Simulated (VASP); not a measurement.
# Ir4W (Pm-3m) in VASP: relaxation of cell and atoms with PBE

Aim: the relaxation of cell and atoms of Ir4W with PBE.

Program: VASP 6.6.1. These are calculated values, not measurements. Logs are shortened: lines on timing, memory, paths and dates and some standing lists are left out, and cuts for length are marked.

### 1 The cell of the first run

It takes space group Pm-3m (No. 221, cubic). Conventional cell: a = 4.303 Å, b = 4.303 Å, c = 4.303 Å, α = 90.00°, β = 90.00°, γ = 90.00°. Ir (site symmetry 4/mmm) has 2 Ir at 2.15 Å within 2.8 Å. Within 2.8 Å of Ir (site symmetry m-3m) lie 6 Ir at 2.15 Å. Within 4.0 Å of W (site symmetry m-3m) lie 20 Ir at 3.04 to 3.73 Å.

The cell was generated, and may not be a known phase.

### 2 Relaxation of cell and atoms, PBE

Contents of INCAR:

```
SYSTEM = Ir4W
ALGO     = Normal         ! electronic algorithm
EDIFF    = 1E-7           ! SCF threshold, eV
EDIFFG   = -0.08          ! ionic threshold
ENCUT    = 500            ! plane-wave cutoff, eV
GGA      = PE             ! functional
GGA_COMPAT= .False.      
IBRION   = 2              ! ionic algorithm
ISIF     = 3              ! what is computed and relaxed
ISMEAR   = 0              ! smearing method
LASPH    = .True.         ! aspherical terms in the spheres
LCHARG   = .False.        ! write CHGCAR
LREAL    = .False.        ! projectors in reciprocal space
LWAVE    = .False.        ! write WAVECAR
NELM     = 120            ! most SCF steps
NELMIN   = 4            
NSW      = 36             ! ionic steps
PREC     = Accurate       ! precision mode
SIGMA    = 0.2            ! smearing width, eV
```

Contents of KPOINTS:

```
k-points
0
Gamma
  4 4 4
  0 0 0
```

Contents of POSCAR:

```
Ir4W
1.0
    4.3027498200      0.0000000000      0.0000000000
    0.0000000000      4.3027498200      0.0000000000
    0.0000000000      0.0000000000      4.3027498200
Ir W
4 1
Direct
    0.5000000000      0.0000000000      0.0000000000
    0.0000000000      0.5000000000      0.0000000000
    0.0000000000      0.0000000000      0.5000000000
    0.0000000000      0.0000000000      0.0000000000
    0.5000000000      0.5000000000      0.5000000000
```

Potentials or basis: VASP PAW PBE potentials, release 64 (Ir, W_sv).

Started as:

```bash
cat potpaw_PBE.64/Ir/POTCAR potpaw_PBE.64/W_sv/POTCAR > POTCAR
mpirun -np 1 vasp_std > vasp.out
```

OUTCAR:

```text
SYSTEM = Ir4W
   EDIFF = 1E-7
   EDIFFG = -0.08
   ENCUT = 500
   GGA = PE
   IBRION = 2
   ISIF = 3
   ISMEAR = 0
   LASPH = .True.
   LREAL = .False.
   NELM = 120
   NELMIN = 4
   NSW = 36
   PREC = Accurate

 ion  position               nearest neighbor table
   1  0.500  0.000  0.000-   4 2.15   4 2.15   2 3.04   5 3.04   3 3.04   5 3.04   2 3.04   5 3.04
                             5 3.04   2 3.04   3 3.04   3 3.04   3 3.04   2 3.04
   2  0.000  0.500  0.000-   4 2.15   4 2.15   1 3.04   5 3.04   3 3.04   5 3.04   1 3.04   3 3.04
                             3 3.04   3 3.04   1 3.04   5 3.04   5 3.04   1 3.04
   3  0.000  0.000  0.500-   4 2.15   4 2.15   1 3.04   5 3.04   1 3.04   2 3.04   2 3.04   2 3.04
                             5 3.04   2 3.04   1 3.04   5 3.04   1 3.04   5 3.04
   4  0.000  0.000  0.000-   1 2.15   2 2.15   3 2.15   3 2.15   2 2.15   1 2.15
   5  0.500  0.500  0.500-   1 3.04   2 3.04   3 3.04   1 3.04   2 3.04   1 3.04   3 3.04   1 3.04
                             2 3.04   3 3.04   2 3.04   3 3.04

  LATTYP: Found a simple cubic cell.
 ALAT       =     4.3027498200

  Lattice vectors:

 A1 = (   4.3027498200,   0.0000000000,   0.0000000000)
 A2 = (   0.0000000000,   4.3027498200,   0.0000000000)
 A3 = (   0.0000000000,   0.0000000000,   4.3027498200)

Analysis of symmetry for initial positions (statically):
=====================================================================
 Subroutine PRICEL returns:
 Original cell was already a primitive cell.

 Routine SETGRP: Setting up the symmetry group for a
 simple cubic supercell.

 Subroutine GETGRP returns: Found 48 space group operations
 (whereof 48 operations were pure point group operations)
 out of a pool of 48 trial point group operations.

The static configuration has the point symmetry O_h .

Analysis of symmetry for dynamics (positions and initial velocities):
=====================================================================
 Subroutine PRICEL returns:
 Original cell was already a primitive cell.

 Routine SETGRP: Setting up the symmetry group for a
 simple cubic supercell.

 Subroutine GETGRP returns: Found 48 space group operations
 (whereof 48 operations were pure point group operations)
 out of a pool of 48 trial point group operations.

The dynamic configuration has the point symmetry O_h .

 Subroutine INISYM returns: Found 48 space group operations
 (whereof 48 operations are pure point group operations),
 and found     1 'primitive' translations

----------------------------------------------------------------------------------------

                                     Primitive cell

  volume of cell :      79.6596

  direct lattice vectors                    reciprocal lattice vectors
     4.302749820  0.000000000  0.000000000     0.232409515  0.000000000  0.000000000
     0.000000000  4.302749820  0.000000000     0.000000000  0.232409515  0.000000000
     0.000000000  0.000000000  4.302749820     0.000000000  0.000000000  0.232409515

  length of vectors
     4.302749820  4.302749820  4.302749820     0.232409515  0.232409515  0.232409515

  position of ions in fractional coordinates (direct lattice)
     0.500000000  0.000000000  0.000000000
     0.000000000  0.500000000  0.000000000
     0.000000000  0.000000000  0.500000000
     0.000000000  0.000000000  0.000000000
     0.500000000  0.500000000  0.500000000

  ion indices of the primitive-cell ions
   primitive index   ion index
                 1           1
                 2           2
                 3           3
                 4           4
                 5           5

----------------------------------------------------------------------------------------

 KPOINTS: k-points

Automatic generation of k-mesh.
 Grid dimensions read from file:
 generate k-points for:    4    4    4

 Generating k-lattice:

  Cartesian coordinates                     Fractional coordinates (reciprocal lattice)
     0.058102379  0.000000000  0.000000000     0.250000000  0.000000000  0.000000000
     0.000000000  0.058102379  0.000000000     0.000000000  0.250000000  0.000000000
     0.000000000  0.000000000  0.058102379     0.000000000  0.000000000  0.250000000

  Length of vectors
     0.058102379  0.058102379  0.058102379

  Shift w.r.t. Gamma in fractional coordinates (k-lattice)
     0.000000000  0.000000000  0.000000000

 Subroutine IBZKPT returns following result:
 ===========================================

 Found     10 irreducible k-points:

 Following reciprocal coordinates:
            Coordinates               Weight
  0.000000  0.000000  0.000000      1.000000
  0.250000  0.000000  0.000000      6.000000
  0.500000  0.000000  0.000000      3.000000
  0.250000  0.250000  0.000000     12.000000
  0.500000  0.250000  0.000000     12.000000
  0.500000  0.500000  0.000000      3.000000
  0.250000  0.250000  0.250000      8.000000
  0.500000  0.250000  0.250000     12.000000
  0.500000  0.500000  0.250000      6.000000
  0.500000  0.500000  0.500000      1.000000
   k-points           NKPTS =     10   k-points in BZ     NKDIM =     10   number of bands    NBANDS=     30
   number of dos      NEDOS =    301   number of ions     NIONS =      5
   total plane-waves  NPLWV =  32768
   dimension x,y,z NGX =    32 NGY =   32 NGZ =   32
   dimension x,y,z NGXF=    64 NGYF=   64 NGZF=   64
   ions per type =               4   1
   NGX,Y,Z   is equivalent  to a cutoff of  12.36, 12.36, 12.36 a.u.
   NGXF,Y,Z  is equivalent  to a cutoff of  24.73, 24.73, 24.73 a.u.
 SYSTEM =  Ir4W
   PREC   = accura    normal or accurate (medium, high low for compatibility)
   ISTART =      0    job   : 0-new  1-cont  2-samecut
   ICHARG =      2    charge: 1-file 2-atom 10-const
   ISPIN  =      1    spin polarized calculation?
   LNONCOLLINEAR =      F non collinear calculations
   LSORBIT =      F    spin-orbit coupling
   LASPH  =      T    aspherical Exc in radial PAW
   ENCUT  =  500.0 eV  36.75 Ry    6.06 a.u.   7.84  7.84  7.84*2*pi/ulx,y,z
   NELM   =    120;   NELMIN=  4; NELMDL= -5     # of ELM steps
   EDIFF  = 0.1E-06   stopping-criterion for ELM
   LREAL  =      F    real-space projection
   EDIFFG = -.8E-01   stopping-criterion for IOM
   NSW    =     36    number of steps for IOM
   IBRION =      2    ionic relax: 0-MD 1-quasi-New 2-CG
   NFREE  =      1    steps in history (QN), initial steepest desc. (CG)
   ISIF   =      3    stress and relaxation
   ISYM   =      2    0-nonsym 1-usesym 2-fastsym
   POTIM  = 0.5000    time-step for ionic-motion
   TEBEG  =    0.0;   TEEND  =   0.0 temperature during run
   PSTRESS=    0.0 pullay stress
   NELECT =      50.0000    total number of electrons
   NUPDOWN=      -1.0000    fix difference up-down
   EMIN   =  10.00;   EMAX   =-10.00  energy-range for DOS
   EFERMI =   0.00;   METHOD = LEGACY
   ISMEAR =     0;   SIGMA  =   0.20  broadening in eV -4-tet -1-fermi 0-gaus
   EFERMI_NEDOS =   21; number of points for ismear=-14 and -15
   IALGO  =     38    algorithm
   IMIX   =      4    mixing-type and parameters
     AMIX     =   0.40;   BMIX     =  1.00
     AMIX_MAG =   1.60;   BMIX_MAG =  1.00
  volume/ion in A,a.u.               =      15.93       107.51
  Fermi-wavevector in a.u.,A,eV,Ry     =   1.401690  2.648811 26.731852  1.964736
  Thomas-Fermi vector in A             =   2.524526
   LORBIT       =      0    0 simple, 1 ext, 2 COOP (PROOUT), +10 PAW based schemes
   GGA     = PE    functional components
   LHFCALC =     F    Hartree Fock is set to
   AEXX    =    0.0000 exact exchange contribution
   IVDW    =     0    specifies the selected vdW correction
   LEPSILON=     F    determine dielectric tensor
   LRPA    =     F    only Hartree local field effects (RPA)
 conjugate gradient relaxation of ions
 non-spin polarized calculation
 Gauss-broadening in eV      SIGMA  =   0.20
  energy-cutoff  :      500.00
  volume of cell :       79.66
 maximum number of plane-waves:      2048
 NGX is ok and might be reduce to    32
   NGX = 15   NGY = 15   NGZ = 15

--------------------------------------- Ionic step        1  -------------------------------------------

 number of electron      49.9999997 magnetization

 Free energy of the ion-electron system (eV)
  ---------------------------------------------------
  ext. energy  EPLUGINS =         0.00000000
  ---------------------------------------------------
  free energy    TOTEN  =       -32.83008065 eV

  energy without entropy =      -32.69043031  energy(sigma->0) =      -32.76025548

------------------------ aborting loop because EDIFF is reached ----------------------------------------

  FORCE on cell =-STRESS in cart. coord.  units (eV):
  Direction    XX          YY          ZZ          XY          YZ          ZX
  --------------------------------------------------------------------------------------
  -------------------------------------------------------------------------------------
  Total       36.1720682     36.1720682     36.1720682     -0.0000000     -0.0000000      0.0000000
  in kB      727.5211743    727.5211743    727.5211743     -0.0000000     -0.0000000      0.0000000
  external PRESSURE =     727.5211743 kB  Pullay stress =       0.0000000 kB
[... 24 lines left out ...]
  energy  without entropy=      -32.6904303141  energy(sigma->0) =      -32.76025548

--------------------------------------- Ionic step        2  -------------------------------------------

 number of electron      50.0000036 magnetization

 E-fermi :   0.4471     XC(G=0):  -8.5747

 val. band max:        0.4114089550   @ k =   0.5000   0.5000   0.2500
 cond. band min:       0.4539584151   @ k =   0.0000   0.0000   0.0000
 fundamental gap:      0.0425494601
 Fermi energy:         0.4471357035

 k-point     1 :       0.0000    0.0000    0.0000
  band No.  band energies     occupation
      1     -74.5392      2.00000
      2     -38.6348      2.00000
      3     -38.6348      2.00000
      4     -38.6348      2.00000
      5      -4.4086      2.00000
      6      -2.8948      2.00000
[... 433 lines left out ...]
  energy  without entropy=      -36.4937459304  energy(sigma->0) =      -36.59181938

--------------------------------------- Ionic step        5  -------------------------------------------

 number of electron      49.9999998 magnetization

 Free energy of the ion-electron system (eV)
  ---------------------------------------------------
  ext. energy  EPLUGINS =         0.00000000
  ---------------------------------------------------
  free energy    TOTEN  =       -36.71096074 eV

  energy without entropy =      -36.52065612  energy(sigma->0) =      -36.61580843

 E-fermi :   6.3423     XC(G=0): -11.8102

 val. band max:        6.3222530969   @ k =   0.5000   0.5000   0.0000
 cond. band min:       6.3560763604   @ k =   0.2500   0.0000   0.0000
 fundamental gap:      0.0338232635
 Fermi energy:         6.3422691544

 k-point     1 :       0.0000    0.0000    0.0000
  band No.  band energies     occupation
      1     -68.7332      2.00000
      2     -32.7665      2.00000
      3     -32.7665      2.00000
      4     -32.7665      2.00000
      5      -2.7497      2.00000
      6      -1.4762      2.00000
[... 351 lines left out ...]
  FREE ENERGIE OF THE ION-ELECTRON SYSTEM (eV)
  ---------------------------------------------------
  free  energy   TOTEN  =       -36.7109607409 eV

  energy  without entropy=      -36.5206561213  energy(sigma->0) =      -36.61580843

 reached required accuracy - stopping structural energy minimisation
```

Run time: 3.3 min. Hardware: 1 thread of Intel Xeon 8481C, shared host; peak memory 0.19 GiB.

Results:

| Item | Value |
| --- | --- |
| Free energy | -36.7110 eV |
| Relaxed volume | 20.18 Å³/atom |
| Relaxed cell | a = 4.655 Å, b = 4.655 Å, c = 4.655 Å, α = 90.00°, β = 90.00°, γ = 90.00° |
| Space group after relaxing (to 0.1 Å) | Pm-3m (No. 221) |
| Pressure after relaxing | 0.1 GPa |
| Band gap on the k mesh | zero (bands 25 and 26 overlap by 1.44 eV) |

Final structure:
```
CELL_PARAMETERS angstrom
4.65540 0.00000 0.00000
0.00000 4.65540 0.00000
0.00000 0.00000 4.65540
ATOMIC_POSITIONS crystal
Ir 0.50000 0.00000 0.00000
Ir 0.00000 0.50000 0.00000
Ir 0.00000 0.00000 0.50000
Ir 0.00000 0.00000 0.00000
W 0.50000 0.50000 0.50000
```

Levels at points of the mesh, in eV from the Fermi level:
```
           k point  band 22  band 23  band 24  band 25  band 26  band 27  band 28  band 29
(0.00, 0.00, 0.00)     0.17     0.53     0.53     0.94     0.94     0.94     1.58     1.58
(0.50, 0.00, 0.00)    -0.69    -0.48    -0.48    -0.07     0.39     0.53     0.83     1.20
(0.50, 0.50, 0.00)    -1.47    -1.29    -1.10    -0.43    -0.43    -0.02    -0.02     0.62
(0.50, 0.50, 0.50)    -1.68    -0.57    -0.57    -0.57    -0.23    -0.23    -0.23     0.96
```

Caveat: the k points lie up to 0.34 Å⁻¹ apart in the final cell, too coarse for converged energies and pressures of a metal; the volume moved by over 15 % at a fixed basis, so the end points are rough; the highest band is partly filled, so the run has too few bands; spin-orbit coupling is left out, which moves the levels of the heavy elements.

The gap in the log of VASP goes by the Fermi energy; the results here count the filled bands.